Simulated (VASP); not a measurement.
Computed with PBE GGA with D3 dispersion (zero damping), VASP's PBE PAW potentials (set 64) (plane waves; VASP 6.6.1).

Input for VASP

File KPOINTS:
```
k-points along high-symmetry lines
15
Line-mode
Reciprocal
  0.000000   0.000000   0.000000 ! GAMMA
  0.500000   0.000000   0.500000 ! X

  0.500000   0.000000   0.500000 ! X
  0.625000   0.250000   0.625000 ! U

  0.375000   0.375000   0.750000 ! K
  0.000000   0.000000   0.000000 ! GAMMA

  0.000000   0.000000   0.000000 ! GAMMA
  0.500000   0.500000   0.500000 ! L

  0.500000   0.500000   0.500000 ! L
  0.500000   0.250000   0.750000 ! W

  0.500000   0.250000   0.750000 ! W
  0.500000   0.000000   0.500000 ! X
```

**POSCAR**
```
PtAl2
1
    0.0000000000     2.9393681285     2.9393681285
    2.9393681285     0.0000000000     2.9393681285
    2.9393681285     2.9393681285     0.0000000000
Al Pt
2 1
Direct
  0.2500000000   0.2500000000   0.2500000000
  0.7500000000   0.7500000000   0.7500000000
  0.0000000000   0.0000000000   0.0000000000
```

### INCAR
```
ALGO = Normal
EDIFF = 1E-7
ENCUT = 520
GGA = PE
ICHARG = 11
ISMEAR = 0
IVDW = 11
LASPH = .TRUE.
LCHARG = .FALSE.
LMAXMIX = 6
LORBIT = 11
LREAL = .FALSE.
LWAVE = .FALSE.
NELM = 100
PREC = Accurate
SIGMA = 0.05
SYSTEM = PtAl2
```

POTCAR, in this order: Al Pt (PBE.64 set). Program: vasp_std. Read from the step before: CHGCAR.

Output

### OSZICAR
```
       N       E                     dE             d eps       ncg     rms          rms(c)
DAV:   1     0.544497269828E+02    0.54450E+02   -0.67696E+03  2184   0.113E+03
DAV:   2    -0.149626061653E+02   -0.69412E+02   -0.61837E+02  2580   0.191E+02
DAV:   3    -0.166729457270E+02   -0.17103E+01   -0.16982E+01  2728   0.305E+01
DAV:   4    -0.166880496419E+02   -0.15104E-01   -0.15095E-01  2568   0.328E+00
DAV:   5    -0.166883228575E+02   -0.27322E-03   -0.27320E-03  2724   0.460E-01
DAV:   6    -0.166883299976E+02   -0.71402E-05   -0.71407E-05  2632   0.724E-02
DAV:   7    -0.166883302147E+02   -0.21709E-06   -0.21698E-06  2708   0.129E-02
DAV:   8    -0.166883302214E+02   -0.66439E-08   -0.59506E-08  2088   0.225E-03
   1 F= -.17742255E+02 E0= -.17741534E+02  d E =-.144195E-02
```

**OUTCAR**
```
 val. band max:        8.5677439132   @ k =   0.5000   0.4464   0.5536

 cond. band min:       8.6011077392   @ k =   0.2500   0.0000   0.2500



 k-point     1 :       0.0000    0.0000    0.0000
  band No.  band energies     occupation
      1      -2.2525      2.00000
      2       2.9498      2.00000
      3       2.9498      2.00000
      4       2.9498      2.00000
      5       4.3235      2.00000
      6       4.3235      2.00000
      7      11.1677      0.00000
      8      11.9239      0.00000
      9      11.9239      0.00000
     10      11.9239      0.00000
     11      13.5893      0.00000
     12      13.5893      0.00000

 k-point     2 :       0.0357    0.0000    0.0357
  band No.  band energies     occupation
      1      -2.2286      2.00000
      2       2.9343      2.00000
      3       2.9587      2.00000
      4       2.9587      2.00000
      5       4.3110      2.00000
      6       4.3294      2.00000
      7      11.1703      0.00000
      8      11.7065      0.00000
      9      11.7065      0.00000
     10      11.8060      0.00000
     11      13.6379      0.00000
     12      13.8134      0.00000

 k-point     3 :       0.0714    0.0000    0.0714
  band No.  band energies     occupation
      1      -2.1572      2.00000
      2       2.8891      2.00000
      3       2.9855      2.00000
      4       2.9855      2.00000
      5       4.2741      2.00000
      6       4.3469      2.00000
      7      11.1779      0.00000
      8      11.2407      0.00000
      9      11.2407      0.00000
     10      11.4753      0.00000
     11      13.7794      0.00000
     12      13.8197      0.00000

 k-point     4 :       0.1071    0.0000    0.1071
  band No.  band energies     occupation
      1      -2.0385      2.00000
      2       2.8179      2.00000
      3       3.0304      2.00000
      4       3.0304      2.00000
      5       4.2139      2.00000
      6       4.3753      2.00000
      7      10.7049      0.00000
...
```

The density is held fixed in this step, so its total energy and stress have no physical meaning. Unless said otherwise, spin-orbit coupling is left out, though it shifts the bands of the heavy elements here.

The compound is PtAl2 in the fluorite structure. It was relaxed first. It is a metal at this level: bands cross the Fermi level, so the "val. band max" and "cond. band min" in the OUTCAR are only levels sampled near it and don't mark a gap.
